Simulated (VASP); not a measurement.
# SrHfN2 (P4/mmm) in VASP: a series of runs

The runs below take SrHfN2 through single point, with PBE.

All numbers are computed with VASP 6.6.1; they aren't measurements. Logs are shortened: lines on timing, memory, paths and dates and some standing lists are left out, and cuts for length are marked.

## Step 1: The cell of the first run

It takes space group P4/mmm (No. 123, tetragonal). Conventional cell: a = 3.448 Å, b = 3.448 Å, c = 4.801 Å, α = 90.00°, β = 90.00°, γ = 90.00°. Within 3.2 Å of Sr (site symmetry 4/mmm) lie 6 N at 2.40 to 2.44 Å. N (site symmetry 4/mmm) has 2 Sr at 2.40 Å and 4 Hf at 2.44 Å within 3.2 Å. Within 3.2 Å of N (site symmetry 4/mmm) lie 2 Hf at 2.40 Å and 4 Sr at 2.44 Å. Hf (site symmetry 4/mmm) has 6 N at 2.40 to 2.44 Å within 3.2 Å.

## Step 2: Single point, PBE, collinear spin, zero start

Input file INCAR:

```
SYSTEM = SrHfN2
PREC = Accurate
ENCUT = 600
EDIFF = 1E-6
ISMEAR = -1
SIGMA = 0.02
LREAL = .False.
LASPH = .True.
NELM = 200
ALGO = Normal
ISIF = 2
LWAVE = .False.
LCHARG = .False.
ISPIN = 2
MAGMOM = 0 0 0 0
LORBIT = 11
LMAXMIX = 4
GGA = PE
NBANDS = 27
GGA_COMPAT = .False.
```

Input file KPOINTS:

```
Automatic mesh
0
Gamma
  6 6 4
  0 0 0
```

Input file POSCAR:

```
SrHfN2
1.0
    3.4477051202      0.0000000000      0.0000000000
    0.0000000000      3.4477051202      0.0000000000
    0.0000000000      0.0000000000      4.8007102497
Sr N Hf
1 2 1
Direct
    0.0000000000      0.0000000000      0.0000000000
    0.0000000000      0.0000000000      0.5000000000
    0.5000000000      0.5000000000      0.0000000000
    0.5000000000      0.5000000000      0.5000000000
```

Potentials or basis: VASP PAW PBE potentials, release 64 (Sr_sv, N, Hf_pv).

Command:

```bash
cat potpaw_PBE.64/Sr_sv/POTCAR potpaw_PBE.64/N/POTCAR potpaw_PBE.64/Hf_pv/POTCAR > POTCAR
mpirun -np 1 vasp_std > vasp.out
```

OUTCAR:

```text
SYSTEM = SrHfN2
   PREC = Accurate
   ENCUT = 600
   EDIFF = 1E-6
   ISMEAR = -1
   LREAL = .False.
   LASPH = .True.
   NELM = 200
   ISIF = 2
   ISPIN = 2
   LORBIT = 11
   GGA = PE

 ion  position               nearest neighbor table
   1  0.000  0.000  0.000-   2 2.40   2 2.40   3 2.44   3 2.44   3 2.44   3 2.44   4 3.42   4 3.42
                             4 3.42   4 3.42   4 3.42   4 3.42   4 3.42   4 3.42
   2  0.000  0.000  0.500-   1 2.40   1 2.40   4 2.44   4 2.44   4 2.44   4 2.44
   3  0.500  0.500  0.000-   4 2.40   4 2.40   1 2.44   1 2.44   1 2.44   1 2.44
   4  0.500  0.500  0.500-   3 2.40   3 2.40   2 2.44   2 2.44   2 2.44   2 2.44   1 3.42   1 3.42
                             1 3.42   1 3.42   1 3.42   1 3.42   1 3.42   1 3.42

  LATTYP: Found a simple tetragonal cell.
 ALAT       =     3.4477051202
 C/A-ratio  =     1.3924364417

  Lattice vectors:

 A1 = (   3.4477051202,   0.0000000000,   0.0000000000)
 A2 = (   0.0000000000,   3.4477051202,   0.0000000000)
 A3 = (   0.0000000000,   0.0000000000,   4.8007102497)

Analysis of symmetry for initial positions (statically):
=====================================================================
 Subroutine PRICEL returns:
 Original cell was already a primitive cell.

 Routine SETGRP: Setting up the symmetry group for a
 simple tetragonal supercell.

 Subroutine GETGRP returns: Found 16 space group operations
 (whereof 16 operations were pure point group operations)
 out of a pool of 16 trial point group operations.

The static configuration has the point symmetry D_4h.

Analysis of symmetry for dynamics (positions and initial velocities):
=====================================================================
 Subroutine PRICEL returns:
 Original cell was already a primitive cell.

 Routine SETGRP: Setting up the symmetry group for a
 simple tetragonal supercell.

 Subroutine GETGRP returns: Found 16 space group operations
 (whereof 16 operations were pure point group operations)
 out of a pool of 16 trial point group operations.

The dynamic configuration has the point symmetry D_4h.

Analysis of structural, dynamic, and magnetic symmetry:
=====================================================================
 Subroutine PRICEL returns:
 Original cell was already a primitive cell.

 Routine SETGRP: Setting up the symmetry group for a
 simple tetragonal supercell.

 Subroutine GETGRP returns: Found 16 space group operations
 (whereof 16 operations were pure point group operations)
 out of a pool of 16 trial point group operations.

The overall configuration has the point symmetry D_4h.

 Subroutine INISYM returns: Found 16 space group operations
 (whereof 16 operations are pure point group operations),
 and found     1 'primitive' translations

----------------------------------------------------------------------------------------

                                     Primitive cell

  volume of cell :      57.0645

  direct lattice vectors                    reciprocal lattice vectors
     3.447705120  0.000000000  0.000000000     0.290048007  0.000000000  0.000000000
     0.000000000  3.447705120  0.000000000     0.000000000  0.290048007  0.000000000
     0.000000000  0.000000000  4.800710250     0.000000000  0.000000000  0.208302511

  length of vectors
     3.447705120  3.447705120  4.800710250     0.290048007  0.290048007  0.208302511

  position of ions in fractional coordinates (direct lattice)
     0.000000000  0.000000000  0.000000000
     0.000000000  0.000000000  0.500000000
     0.500000000  0.500000000  0.000000000
     0.500000000  0.500000000  0.500000000

  ion indices of the primitive-cell ions
   primitive index   ion index
                 1           1
                 2           2
                 3           3
                 4           4

----------------------------------------------------------------------------------------

 KPOINTS: Automatic mesh

Automatic generation of k-mesh.
 Grid dimensions read from file:
 generate k-points for:    6    6    4

 Generating k-lattice:

  Cartesian coordinates                     Fractional coordinates (reciprocal lattice)
     0.048341335  0.000000000  0.000000000     0.166666667  0.000000000  0.000000000
     0.000000000  0.048341335  0.000000000     0.000000000  0.166666667  0.000000000
     0.000000000  0.000000000  0.052075628     0.000000000  0.000000000  0.250000000

  Length of vectors
     0.048341335  0.048341335  0.052075628

  Shift w.r.t. Gamma in fractional coordinates (k-lattice)
     0.000000000  0.000000000  0.000000000

 Subroutine IBZKPT returns following result:
 ===========================================

 Found     30 irreducible k-points:

 Following reciprocal coordinates:
            Coordinates               Weight
  0.000000  0.000000  0.000000      1.000000
  0.166667  0.000000  0.000000      4.000000
  0.333333  0.000000  0.000000      4.000000
  0.500000  0.000000  0.000000      2.000000
  0.166667  0.166667  0.000000      4.000000
  0.333333  0.166667  0.000000      8.000000
[... 16 lines left out ...]
  0.333333  0.000000  0.500000      4.000000
  0.500000  0.000000  0.500000      2.000000
 [... further k-points ...]
   k-points           NKPTS =     30   k-points in BZ     NKDIM =     30   number of bands    NBANDS=     27
   number of dos      NEDOS =    301   number of ions     NIONS =      4
   total plane-waves  NPLWV =  31360
   dimension x,y,z NGX =    28 NGY =   28 NGZ =   40
   dimension x,y,z NGXF=    56 NGYF=   56 NGZF=   80
   ions per type =               1   2   1
   NGX,Y,Z   is equivalent  to a cutoff of  13.50, 13.50, 13.85 a.u.
   NGXF,Y,Z  is equivalent  to a cutoff of  27.00, 27.00, 27.70 a.u.
 SYSTEM =  SrHfN2
   PREC   = accura    normal or accurate (medium, high low for compatibility)
   ISTART =      0    job   : 0-new  1-cont  2-samecut
   ICHARG =      2    charge: 1-file 2-atom 10-const
   ISPIN  =      2    spin polarized calculation?
   LNONCOLLINEAR =      F non collinear calculations
   LSORBIT =      F    spin-orbit coupling
   LASPH  =      T    aspherical Exc in radial PAW
   ENCUT  =  600.0 eV  44.10 Ry    6.64 a.u.   6.89  6.89  9.59*2*pi/ulx,y,z
   NELM   =    200;   NELMIN=  2; NELMDL= -5     # of ELM steps
   EDIFF  = 0.1E-05   stopping-criterion for ELM
   LREAL  =      F    real-space projection
[... 7 lines left out ...]
   TEBEG  =    0.0;   TEEND  =   0.0 temperature during run
   PSTRESS=    0.0 pullay stress
   NELECT =      30.0000    total number of electrons
   NUPDOWN=      -1.0000    fix difference up-down
   EMIN   =  10.00;   EMAX   =-10.00  energy-range for DOS
   EFERMI =   0.00;   METHOD = LEGACY
   ISMEAR =    -1;   SIGMA  =   0.02  broadening in eV -4-tet -1-fermi 0-gaus
   EFERMI_NEDOS =   21; number of points for ismear=-14 and -15
   IALGO  =     38    algorithm
   IMIX   =      4    mixing-type and parameters
     AMIX     =   0.40;   BMIX     =  1.00
     AMIX_MAG =   1.60;   BMIX_MAG =  1.00
  volume/ion in A,a.u.               =      14.27        96.27
  Fermi-wavevector in a.u.,A,eV,Ry     =   1.321275  2.496848 23.752624  1.745769
  Thomas-Fermi vector in A             =   2.451041
   LORBIT       =     11    0 simple, 1 ext, 2 COOP (PROOUT), +10 PAW based schemes
   GGA     = PE    functional components
   LHFCALC =     F    Hartree Fock is set to
   AEXX    =    0.0000 exact exchange contribution
   IVDW    =     0    specifies the selected vdW correction
   LEPSILON=     F    determine dielectric tensor
   LRPA    =     F    only Hartree local field effects (RPA)
 spin polarized calculation
  energy-cutoff  :      600.00
  volume of cell :       57.06
 maximum number of plane-waves:      1934
 NGX is ok and might be reduce to    28
   NGX = 13   NGY = 13   NGZ = 19

 number of electron      29.9999999 magnetization       0.0000000

 number of electron      30.0000000 magnetization      -0.0000746

 Free energy of the ion-electron system (eV)
  ---------------------------------------------------
  ext. energy  EPLUGINS =         0.00000000
  ---------------------------------------------------
  free energy    TOTEN  =       -31.54035500 eV

  energy without entropy =      -31.53874698  energy(sigma->0) =      -31.53955099

 E-fermi :   4.5483     XC(G=0): -11.3562

 val. band max:        4.4974288390   @ k =   0.1667   0.1667   0.0000
 cond. band min:       4.5586034352   @ k =   0.3333   0.3333   0.0000
 fundamental gap:      0.0611745962
 Fermi energy:         4.5483022781

 spin component 1

 k-point     1 :       0.0000    0.0000    0.0000
  band No.  band energies     occupation
      1     -27.5904      1.00000
      2     -26.7187      1.00000
      3     -26.7187      1.00000
      4     -26.6308      1.00000
      5     -10.2745      1.00000
      6      -9.5633      1.00000
[... 19 lines left out ...]
     26      13.8930      0.00000
     27      14.6726      0.00000
[... 661 lines left out ...]
 k-point    24 :       0.5000    0.0000    0.5000
  band No.  band energies     occupation
      1     -27.4843      1.00000
      2     -26.9239      1.00000
      3     -26.6943      1.00000
      4     -26.6223      1.00000
      5     -11.4169      1.00000
      6     -11.0657      1.00000
[... 19 lines left out ...]
     26      16.1617      0.00000
     27      16.6419      0.00000

 [... further k-points ...]

 spin component 2

 k-point     1 :       0.0000    0.0000    0.0000
  band No.  band energies     occupation
      1     -27.5904      1.00000
      2     -26.7186      1.00000
      3     -26.7186      1.00000
      4     -26.6307      1.00000
      5     -10.2744      1.00000
      6      -9.5633      1.00000
[... 19 lines left out ...]
     26      13.8930      0.00000
     27      14.6726      0.00000
[... 661 lines left out ...]
 k-point    24 :       0.5000    0.0000    0.5000
  band No.  band energies     occupation
      1     -27.4843      1.00000
      2     -26.9238      1.00000
      3     -26.6943      1.00000
      4     -26.6223      1.00000
      5     -11.4170      1.00000
      6     -11.0657      1.00000
[... 19 lines left out ...]
     26      16.1617      0.00000
     27      16.6432      0.00000

 [... further k-points ...]
[... 5 lines left out ...]
  --------------------------------------------------------------------------------------
  -------------------------------------------------------------------------------------
  Total        0.4725996      0.4725996      0.7240544      0.0000000     -0.0000000     -0.0000000
  in kB       13.2690015     13.2690015     20.3290007      0.0000000     -0.0000000     -0.0000000
  external PRESSURE =      15.6223346 kB  Pullay stress =       0.0000000 kB

 VOLUME and BASIS-vectors are now :
 -----------------------------------------------------------------------------
  energy-cutoff  :      600.00
  volume of cell :       57.06
      direct lattice vectors                 reciprocal lattice vectors
     3.447705120  0.000000000  0.000000000     0.290048007  0.000000000  0.000000000
     0.000000000  3.447705120  0.000000000     0.000000000  0.290048007  0.000000000
     0.000000000  0.000000000  4.800710250     0.000000000  0.000000000  0.208302511

 POSITION                                       TOTAL-FORCE (eV/Angst)
 -----------------------------------------------------------------------------------
      0.00000      0.00000      0.00000         0.000000      0.000000      0.000000
      0.00000      0.00000      2.40036         0.000000      0.000000      0.000000
      1.72385      1.72385      0.00000         0.000000      0.000000      0.000000
      1.72385      1.72385      2.40036         0.000000      0.000000      0.000000
 -----------------------------------------------------------------------------------
    total drift:                                0.000000      0.000000      0.000000

  FREE ENERGIE OF THE ION-ELECTRON SYSTEM (eV)
  ---------------------------------------------------
  free  energy   TOTEN  =       -31.5403550010 eV

  energy  without entropy=      -31.5387469808  energy(sigma->0) =      -31.53955099

 total charge

# of ion       s       p       d       tot
------------------------------------------
    1        2.040   5.898   0.453   8.391
    2        1.242   2.374   0.000   3.616
    3        1.259   2.373   0.000   3.632
    4        0.268   6.403   1.360   8.032
--------------------------------------------------
tot          4.809  17.048   1.813  23.670

 magnetization (x)

# of ion       s       p       d       tot
------------------------------------------
    1        0.000  -0.000   0.000  -0.000
    2       -0.000  -0.000   0.000  -0.000
    3       -0.000  -0.000   0.000  -0.000
    4        0.000   0.000   0.000   0.000
--------------------------------------------------
tot         -0.000  -0.000   0.000  -0.000
```

It took 2.6 min on 1 thread of Intel Xeon (Emerald Rapids), shared host; peak memory 0.26 GiB.

What came out:

```
Free energy                                           : -31.5404 eV
Pressure                                              : 1.6 GPa
Band gap on the k mesh                                : zero (filled and empty bands overlap)
Net moment                                            : 0.00 μB per cell
Valence electrons inside the program's atomic spheres : Sr 8.39; N 3.62, 3.63; Hf 8.03
```

Stress tensor (GPa, compression positive):
```
1.33 0.00 0.00
0.00 1.33 0.00
0.00 0.00 2.03
```

Caveat: spin-orbit coupling is left out, which moves the levels of the heavy elements.

## Step 3: Single point, PBE

Input file INCAR:

```
SYSTEM = SrHfN2
ALGO = Normal
EDIFF = 1E-6
ENCUT = 600
GGA = PE
GGA_COMPAT = .FALSE.
ISIF = 2
ISMEAR = -1
LASPH = .TRUE.
LCHARG = .FALSE.
LREAL = .FALSE.
LWAVE = .FALSE.
NBANDS = 23
NELM = 120
PREC = Accurate
SIGMA = 0.02
```

Input file KPOINTS:

```
k-points
0
G
  8 8 1
  0 0 0
```

POSCAR is that of step 2.

Potentials or basis: VASP PAW PBE potentials, release 64 (Sr_sv, N, Hf_pv).

Command:

```bash
cat potpaw_PBE.64/Sr_sv/POTCAR potpaw_PBE.64/N/POTCAR potpaw_PBE.64/Hf_pv/POTCAR > POTCAR
mpirun -np 1 vasp_std > vasp.out
```

It took 29 s on 1 thread of Intel Xeon 8481C, shared host; peak memory 0.19 GiB.

The run converged. Its results:

| Quantity | Value |
| --- | --- |
| Free energy | -27.1579 eV |
| Pressure | 12.6 GPa |
| Band gap on the k mesh | zero (bands 15 and 16 overlap by 0.38 eV) |

Stress tensor (GPa, compression positive):
```
-8.81  0.00  0.00
 0.00 -8.81  0.00
 0.00  0.00 55.36
```

Levels at points of the mesh, in eV from the Fermi level:
| k point | band 13 | band 14 | band 15 | band 16 | band 17 | band 18 |
| --- | --- | --- | --- | --- | --- | --- |
| (0.00, 0.00, 0.00) | -1.24 | -0.53 | 0.36 | 0.36 | 1.72 | 1.72 |
| (0.50, 0.00, 0.00) | -2.05 | -1.86 | -1.49 | 2.47 | 2.47 | 3.23 |
| (0.50, 0.50, 0.00) | -0.73 | -0.73 | -0.67 | 0.24 | 0.24 | 4.14 |

Caveat: the k points lie up to 1.31 Å⁻¹ apart, too coarse for converged energies, forces and pressures; spin-orbit coupling is left out, which moves the levels of the heavy elements.

The gap in the log of VASP goes by the Fermi energy; the results here count the filled bands.